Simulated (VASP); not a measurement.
All values below come from PBE GGA, VASP's PBE PAW potentials (set 64) (plane waves; VASP).

VASP ran on this input.

POSCAR:
```
Ni16CO
4.97230
  0.9999999144   0.0000000000   0.0000000000
  0.0000000000   0.9999999144   0.0000000000
  0.0000000000   0.0000000000   3.8730161539
Ni C O
16 1 1
Cart
  0.2499999786   0.2500972274   1.4089099994
  0.7499999358   0.2504237827   1.4090338074
  0.2499999786   0.7499026870   1.4089099994
  0.7499999358   0.7495761318   1.4090338074
  0.9998268900   0.0000000000   1.7570714012
  0.5001729817   0.0000000000   1.7570714012
  0.0002907266   0.4999999572   1.7556496770
  0.4997092306   0.4999999572   1.7556496770
  0.2499999786   0.2517072935   2.1139164367
  0.7499999358   0.2506144123   2.1160821491
  0.2499999786   0.7482926210   2.1139164367
  0.7499999358   0.7493855022   2.1160821491
  0.0043012785   0.0000000000   2.4719444466
  0.4956986787   0.0000000000   2.4719444466
  0.9992022367   0.4999999572   2.4632652533
  0.5007976350   0.4999999572   2.4632652533
  0.2499999786   0.0000000000   2.7431657097
  0.2499999786   0.0000000000   3.0185627422
```

KPOINTS:
```
Automatic mesh
0
Gamma
5 5 1
0 0 0
```

**INCAR**
```
ENCUT=400   ! plane-wave cut-off (eV)
SIGMA=0.1
NELMIN=4
IDIPOL=3
LVHAR=T
NELM=100   ! most electronic steps
LCHARG=F
LMAXMIX=4   ! l cut-off of mixed one-centre charges
ISMEAR=1   ! Methfessel-Paxton
DIPOL=0.5 0.5 0.5
LREAL=F
SYSTEM=Ni16CO
LDIPOL=T
LASPH=T   ! aspherical one-centre terms
LORBIT=11
ISPIN=2
PREC=Normal
EDIFF=1E-6   ! SCF stop (eV)
ALGO=Normal   ! blocked Davidson
LWAVE=F
MAGMOM=0.8 0.8 0.8 0.8 0.8 0.8 0.8 0.8 0.8 0.8 0.8 0.8 0.8 0.8 0.8 0.8 0.0 0.0
GGA=PE   ! PBE
```

POTCAR, in this order: Ni C O (PBE.64 set). Program: vasp_std. Read from the step before: WAVECAR.

The resulting files:

File OSZICAR:
```
       N       E                     dE             d eps       ncg     rms          rms(c)
DAV:   1    -0.963772532546E+02   -0.96377E+02   -0.15012E-02  6448   0.155E+00    0.163E+00
DAV:   2    -0.993148463821E+02   -0.29376E+01   -0.42636E+00  5108   0.314E+01    0.300E+01
DAV:   3    -0.963797547745E+02    0.29351E+01   -0.25547E+00  4704   0.245E+01    0.375E+00
DAV:   4    -0.963645204668E+02    0.15234E-01   -0.85664E-02  4952   0.466E+00    0.483E-01
DAV:   5    -0.963719522580E+02   -0.74318E-02   -0.28038E-02  4504   0.215E+00    0.105E+00
DAV:   6    -0.963683625150E+02    0.35897E-02   -0.15891E-02  4164   0.200E+00    0.302E-01
DAV:   7    -0.963691192981E+02   -0.75678E-03   -0.24705E-03  4796   0.682E-01    0.488E-01
DAV:   8    -0.963688989352E+02    0.22036E-03   -0.12445E-03  4280   0.529E-01    0.372E-01
DAV:   9    -0.963688261167E+02    0.72818E-04   -0.46499E-04  4648   0.343E-01    0.312E-01
DAV:  10    -0.963687153928E+02    0.11072E-03   -0.34598E-04  4652   0.294E-01    0.134E-01
DAV:  11    -0.963687954846E+02   -0.80092E-04   -0.22392E-04  4628   0.273E-01    0.135E-01
DAV:  12    -0.963687814162E+02    0.14068E-04   -0.13048E-04  4304   0.212E-01    0.260E-02
DAV:  13    -0.963688034843E+02   -0.22068E-04   -0.34145E-05  4548   0.467E-02    0.329E-02
DAV:  14    -0.963688058168E+02   -0.23325E-05   -0.14178E-05  4232   0.537E-02    0.263E-02
DAV:  15    -0.963688051587E+02    0.65806E-06   -0.46232E-06  3096   0.303E-02
   1 F= -.96368805E+02 E0= -.96371303E+02  d E =0.749482E-02  mag=    10.2799
```

### OUTCAR
```
------------------------ aborting loop because EDIFF is reached ----------------------------------------
  FORCE on cell =-STRESS in cart. coord.  units (eV):
  Direction    XX          YY          ZZ          XY          YZ          ZX
  --------------------------------------------------------------------------------------
  Total       -8.0811745     -7.7915902    -14.8110664      0.0000000      0.0000000      0.0000000
  in kB      -27.1934220    -26.2189613    -49.8397330      0.0000000      0.0000000      0.0000000
  external PRESSURE =     -34.4173721 kB  Pullay stress =       0.0000000 kB
  volume of cell :      476.13
      direct lattice vectors                 reciprocal lattice vectors
     4.972299575  0.000000000  0.000000000     0.201114190  0.000000000  0.000000000
     0.000000000  4.972299575  0.000000000     0.000000000  0.201114190  0.000000000
     0.000000000  0.000000000 19.257798222     0.000000000  0.000000000  0.051927016
 POSITION                                       TOTAL-FORCE (eV/Angst)
 -----------------------------------------------------------------------------------
      1.24307      1.24356      7.00552         0.000000     -0.005496      0.151081
      3.72922      1.24518      7.00614         0.000000      0.022926      0.151696
      1.24307      3.72874      7.00552         0.000000      0.005496      0.151081
      3.72922      3.72712      7.00614         0.000000     -0.022926      0.151696
      4.97144      0.00000      8.73669        -0.027968      0.000000     -0.022035
      2.48701      0.00000      8.73669         0.027968      0.000000     -0.022035
      0.00145      2.48615      8.72962         0.004644      0.000000     -0.171234
      2.48470      2.48615      8.72962        -0.004644      0.000000     -0.171234
      1.24307      1.25156     10.51103         0.000000      0.044893     -0.071220
      3.72922      1.24613     10.52180         0.000000     -0.012920      0.086846
      1.24307      3.72074     10.51103         0.000000     -0.044893     -0.071220
      3.72922      3.72617     10.52180         0.000000      0.012920      0.086846
      0.02139      0.00000     12.29125        -0.271328      0.000000     -0.086792
      2.46476      0.00000     12.29125         0.271328      0.000000     -0.086792
      4.96833      2.48615     12.24809        -0.052798      0.000000     -0.157152
      2.49012      2.48615     12.24809         0.052798      0.000000     -0.157152
      1.24307      0.00000     13.63984         0.000000      0.000000      8.805713
      1.24307      0.00000     15.00920         0.000000      0.000000     -8.568094
 -----------------------------------------------------------------------------------
    total drift:                                0.000000      0.000000     -0.028183
  FREE ENERGIE OF THE ION-ELECTRON SYSTEM (eV)
  ---------------------------------------------------
  free  energy   TOTEN  =       -96.3688051587 eV

  energy  without entropy=      -96.3762999823  energy(sigma->0) =      -96.37130343

 total charge

# of ion       s       p       d       tot
------------------------------------------
    1        0.476   0.346   8.316   9.138
    2        0.475   0.346   8.317   9.139
    3        0.476   0.346   8.316   9.138
    4        0.475   0.346   8.317   9.139
    5        0.497   0.500   8.303   9.299
    6        0.497   0.500   8.303   9.299
    7        0.497   0.501   8.305   9.303
    8        0.497   0.501   8.305   9.303
    9        0.495   0.492   8.308   9.295
   10        0.495   0.495   8.307   9.297
   11        0.495   0.492   8.308   9.295
   12        0.495   0.495   8.307   9.297
   13        0.506   0.506   8.391   9.403
   14        0.506   0.506   8.391   9.403
   15        0.465   0.338   8.328   9.131
   16        0.465   0.338   8.328   9.131
   17        0.902   1.398   0.000   2.300
   18        1.626   3.287   0.000   4.913
--------------------------------------------------
tot         10.343  11.730 133.149 155.223

 magnetization (x)

# of ion       s       p       d       tot
------------------------------------------
    1       -0.001  -0.019   0.781   0.762
    2       -0.003  -0.019   0.774   0.752
    3       -0.001  -0.019   0.781   0.762
    4       -0.003  -0.019   0.774   0.752
    5       -0.007  -0.024   0.733   0.703
    6       -0.007  -0.024   0.733   0.703
    7       -0.006  -0.024   0.743   0.713
    8       -0.006  -0.024   0.743   0.713
    9       -0.006  -0.023   0.741   0.712
   10       -0.005  -0.022   0.672   0.645
   11       -0.006  -0.023   0.741   0.712
   12       -0.005  -0.022   0.672   0.645
   13       -0.004  -0.016   0.276   0.255
   14       -0.004  -0.016   0.276   0.255
   15       -0.002  -0.014   0.757   0.740
   16       -0.002  -0.014   0.757   0.740
   17        0.000  -0.012   0.000  -0.012
   18       -0.001  -0.039   0.000  -0.039
--------------------------------------------------
tot         -0.067  -0.371  10.952  10.514
```
(Selected blocks of OUTCAR.)

OUTCAR:
```
 val. band max:        0.1745533734   @ k =   0.2000   0.0000   0.0000

 cond. band min:       0.1794356593   @ k =   0.0000   0.0000   0.0000


 Fermi energy:         0.1777599559

 spin component 1

 k-point     1 :       0.0000    0.0000    0.0000
  band No.  band energies     occupation
      1     -19.3533      1.00000
      2      -9.6493      1.00000
      3      -8.0519      1.00000
      4      -6.3389      1.00000
      5      -5.2612      1.00000
      6      -4.4838      1.00000
      7      -4.4641      1.00000
      8      -4.4275      1.00000
      9      -4.4170      1.00000
     10      -4.3783      1.00000
     11      -4.3664      1.00000
     12      -4.2975      1.00000
     13      -4.1601      1.00000
     14      -4.0640      1.00000
     15      -4.0337      1.00000
     16      -3.8054      1.00000
     17      -3.7643      1.00000
     18      -3.7613      1.00000
     19      -3.6645      1.00000
     20      -3.6585      1.00000
     21      -3.4950      1.00000
     22      -3.4117      1.00000
     23      -3.3907      1.00000
     24      -3.2080      1.00000
     25      -3.0940      1.00000
     26      -2.9892      1.00000
     27      -2.9045      1.00000
     28      -2.6032      1.00000
     29      -2.4407      1.00000
     30      -2.4271      1.00000
     31      -2.4129      1.00000
     32      -2.4123      1.00000
     33      -2.3207      1.00000
     34      -2.3092      1.00000
     35      -2.2861      1.00000
     36      -2.2453      1.00000
     37      -2.1614      1.00000
     38      -2.0721      1.00000
     39      -2.0665      1.00000
     40      -2.0374      1.00000
     41      -2.0327      1.00000
     42      -2.0279      1.00000
     43      -2.0277      1.00000
     44      -2.0223      1.00000
     45      -1.9392      1.00000
     46      -1.9371      1.00000
     47      -1.8872      1.00000
     48      -1.8015      1.00000
     49      -1.6642      1.00000
...
```

The run did not end as a converged relaxation.  At this cut-off the stress carries a Pulay error, which pulls relaxed volumes low. The moments were started parallel, and other spin orders were not tried in this run.

The cell is a thin slab with vacuum, built from Ni (fcc): (100) face, CO adsorbed.
